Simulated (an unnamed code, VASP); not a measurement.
# SnO2 in two plane-wave programs, part 2 of 3

Wanted: the spread between two codes on one cell, functional and k mesh. The cell is taken from a series of runs on this material, whose earlier steps may have relaxed, scaled, displaced or heated it; both programs get it as it stands.

VASP 6.6.1 and the unnamed code.

So far: The structure; VASP: zone-centre phonons, LDA.

## (2) VASP: zone-centre phonons, LDA (continued)

Level of this step: LDA; plane waves and PAW (Sn_d, O) (VASP).

OUTCAR, selected parts (step 2):

```text
ion  position               nearest neighbor table
   1  0.333  0.667  0.348-   2 2.13   3 2.13   2 2.13   3 2.13   2 2.13   3 2.13
   2  0.667  0.333  0.391-   1 2.13   1 2.13   1 2.13
   3  0.667  0.333  0.306-   1 2.13   1 2.13   1 2.13

  LATTYP: Found a hexagonal cell.
 ALAT       =     3.0393884735
 C/A-ratio  =     9.4426889653

 Subroutine GETGRP returns: Found 12 space group operations
 (whereof  6 operations were pure point group operations)

The static configuration has the point symmetry C_3v.
 The point group associated with its full space group is D_3h.

 Found     19 irreducible k-points:

   k-points           NKPTS =     19   k-points in BZ     NKDIM =     19   number of bands    NBANDS=     19

   dimension x,y,z NGX =    24 NGY =   24 NGZ =  240
   dimension x,y,z NGXF=    48 NGYF=   48 NGZF=  480

   ENCUT  =  600.0 eV  44.10 Ry    6.64 a.u.   6.07  6.07 57.32*2*pi/ulx,y,z

   NELECT =      26.0000    total number of electrons

 k-points in reciprocal lattice and weights: Automatic mesh
   0.00000000  0.00000000  0.00000000       0.007
   0.08333333  0.00000000  0.00000000       0.042
   0.16666667 -0.00000000  0.00000000       0.042
   0.25000000  0.00000000  0.00000000       0.042
   0.33333333 -0.00000000  0.00000000       0.042
   0.41666667 -0.00000000  0.00000000       0.042
   0.50000000  0.00000000  0.00000000       0.021
   0.08333333  0.08333333  0.00000000       0.042
   0.16666667  0.08333333  0.00000000       0.083
[...]
0.33333333  0.25000000  0.00000000       0.083
   0.33333333  0.33333333  0.00000000       0.014

 average (electrostatic) potential at core
       1-112.2101       2 -81.4380       3 -81.4380

  Total        0.1878597      0.1878597      0.0864073     -0.0000000      0.0000000      0.0000000
  in kB        1.3108688      1.3108688      0.6029427     -0.0000000      0.0000000      0.0000000
  external PRESSURE =       1.0748934 kB  Pullay stress =       0.0000000 kB

  energy-cutoff  :      600.00
  volume of cell :      229.61
      direct lattice vectors                 reciprocal lattice vectors
     3.039388473  0.000000000  0.000000000     0.329013553  0.189956063  0.000000000
    -1.519694237  2.632187630  0.000000000     0.000000000  0.379912127  0.000000000
     0.000000000  0.000000000 28.700000000     0.000000000  0.000000000  0.034843206

 POSITION                                       TOTAL-FORCE (eV/Angst)
 -----------------------------------------------------------------------------------
     -0.00000      1.75479     10.00000        -0.000000     -0.000000      0.000000
      1.51969      0.87740     11.20847         0.000000     -0.000000      0.070534
      1.51969      0.87740      8.79153        -0.000000      0.000000     -0.070534
 -----------------------------------------------------------------------------------
    total drift:                                0.000000     -0.000001      0.000135

 MACROSCOPIC STATIC DIELECTRIC TENSOR (including local field effects in DFT)
 ------------------------------------------------------
           1.784685    -0.000000     0.000000
          -0.000000     1.784685     0.000000
          -0.000000     0.000000     1.134581
 ------------------------------------------------------

 PIEZOELECTRIC TENSOR (including local field effects)  for field in x, y, z        (C/m^2)
          XX          YY          ZZ          XY          YZ          ZX
  --------------------------------------------------------------------------------
  x    -0.00000     0.00000    -0.00000     0.10895     0.00000     0.00000
  y     0.10895    -0.10895    -0.00000     0.00000     0.00000     0.00000
  z    -0.00000    -0.00000     0.00000     0.00000    -0.00000     0.00000

 BORN EFFECTIVE CHARGES (including local field effects) (in |e|, cummulative output)
 ---------------------------------------------------------------------------------
 ion    1
    1     4.09025    -0.00000     0.00000
    2    -0.00000     4.09025     0.00000
    3    -0.00000     0.00000     0.63729
 ion    2
    1    -2.04512     0.00000     0.00000
    2     0.00000    -2.04512    -0.00000
    3    -0.00000     0.00000    -0.31865
 ion    3
    1    -2.04512     0.00000     0.00000
    2     0.00000    -2.04512     0.00000
    3     0.00000     0.00000    -0.31865

 Eigenvectors and eigenvalues of the dynamical matrix
 ----------------------------------------------------

   1 f  =   19.493916 THz   122.483884 2PiTHz  650.247032 cm-1    80.620321 meV
             X         Y         Z           dx          dy          dz
     -0.000000  1.754792 10.000000    -0.000000   -0.000000    0.000000
      1.519694  0.877396 11.208469     0.000000    0.000000   -0.707107
      1.519694  0.877396  8.791531     0.000000    0.000000    0.707107

   2 f  =   16.176295 THz   101.638657 2PiTHz  539.583111 cm-1    66.899749 meV
             X         Y         Z           dx          dy          dz
     -0.000000  1.754792 10.000000    -0.000000   -0.000000    0.460558
      1.519694  0.877396 11.208469     0.000000    0.000000   -0.627649
      1.519694  0.877396  8.791531     0.000000    0.000000   -0.627649

   3 f  =   10.836510 THz    68.087800 2PiTHz  361.467064 cm-1    44.816184 meV
             X         Y         Z           dx          dy          dz
     -0.000000  1.754792 10.000000     0.127330   -0.441119   -0.000000
      1.519694  0.877396 11.208469    -0.174211    0.603532   -0.000000
      1.519694  0.877396  8.791531    -0.174211    0.603532   -0.000000

   4 f  =   10.836510 THz    68.087800 2PiTHz  361.467064 cm-1    44.816184 meV
             X         Y         Z           dx          dy          dz
     -0.000000  1.754792 10.000000     0.441119    0.127330   -0.000000
      1.519694  0.877396 11.208469    -0.603532   -0.174211   -0.000000
      1.519694  0.877396  8.791531    -0.603532   -0.174211   -0.000000

   5 f  =    2.926677 THz    18.388854 2PiTHz   97.623437 cm-1    12.103758 meV
             X         Y         Z           dx          dy          dz
     -0.000000  1.754792 10.000000    -0.000000    0.000000    0.000000
      1.519694  0.877396 11.208469    -0.196113    0.679367    0.000000
      1.519694  0.877396  8.791531     0.196113   -0.679367    0.000000

   6 f  =    2.926677 THz    18.388854 2PiTHz   97.623437 cm-1    12.103758 meV
             X         Y         Z           dx          dy          dz
     -0.000000  1.754792 10.000000    -0.000000   -0.000000    0.000000
      1.519694  0.877396 11.208469    -0.679367   -0.196113    0.000000
      1.519694  0.877396  8.791531     0.679367    0.196113    0.000000

   7 f/i=    0.004242 THz     0.026652 2PiTHz    0.141491 cm-1     0.017543 meV
             X         Y         Z           dx          dy          dz
     -0.000000  1.754792 10.000000     0.000000   -0.000000    0.887629
      1.519694  0.877396 11.208469     0.000000   -0.000000    0.325664
      1.519694  0.877396  8.791531     0.000000   -0.000000    0.325664

   8 f/i=    0.020295 THz     0.127516 2PiTHz    0.676964 cm-1     0.083933 meV
             X         Y         Z           dx          dy          dz
     -0.000000  1.754792 10.000000    -0.888368    0.001913    0.000000
      1.519694  0.877396 11.208469    -0.324652    0.000699    0.000000
      1.519694  0.877396  8.791531    -0.324652    0.000699    0.000000

   9 f/i=    0.020295 THz     0.127516 2PiTHz    0.676964 cm-1     0.083933 meV
             X         Y         Z           dx          dy          dz
     -0.000000  1.754792 10.000000    -0.001913   -0.888368   -0.000000
      1.519694  0.877396 11.208469    -0.000699   -0.324652   -0.000000
      1.519694  0.877396  8.791531    -0.000699   -0.324652   -0.000000

 MACROSCOPIC STATIC DIELECTRIC TENSOR IONIC CONTRIBUTION
 ------------------------------------------------------
           1.093241    -0.000000     0.000000
          -0.000000     1.093241     0.000000
           0.000000     0.000000     0.011867
 ------------------------------------------------------

 ELASTIC MODULI CONTR FROM IONIC RELAXATION (kBar)
 Direction    XX          YY          ZZ          XY          YZ          ZX
 --------------------------------------------------------------------------------
 XX         -26.8131      3.9176    -75.7771      0.0000      0.0000      0.0000
 YY           3.9176    -26.8131    -75.7771      0.0000     -0.0000     -0.0000
 ZZ         -75.7771    -75.7771   -501.5978      0.0000     -0.0000     -0.0000
 XY           0.0000      0.0000      0.0000    -15.3654     -0.0000     -0.0000
 YZ           0.0000     -0.0000     -0.0000     -0.0000    -48.2716     -0.0000
 ZX           0.0000     -0.0000     -0.0000     -0.0000     -0.0000     -2.2293
 --------------------------------------------------------------------------------

 PIEZOELECTRIC TENSOR IONIC CONTR  for field in x, y, z        (C/m^2)
          XX          YY          ZZ          XY          YZ          ZX
  --------------------------------------------------------------------------------
  x     0.00000    -0.00000     0.00000    -0.12196    -0.00000    -0.00000
  y    -0.12196     0.12196    -0.00000    -0.00000    -0.00000     0.00000
  z     0.00000     0.00000     0.00000    -0.00000     0.00000     0.00000
```

The dielectric response converges more slowly with the mesh than energies do, so tensor and charges may still move on a finer one.

[end of part 2 of 3]

[Lines on the potential files, build, host, timing and source positions are cut from VASP's logs without a mark.]

[Logs are printed without paths, hosts, clocks, repeated set-up lines and the standing remarks that a program may print on its own settings, such as how far it seeks lower states.]

[Hosts, paths, dates, database ids (printed as entryN), source tags and the programs' standing remarks are cut or masked in the printed files.]

[VASP runs that did not converge can be left out without a line of their own.]
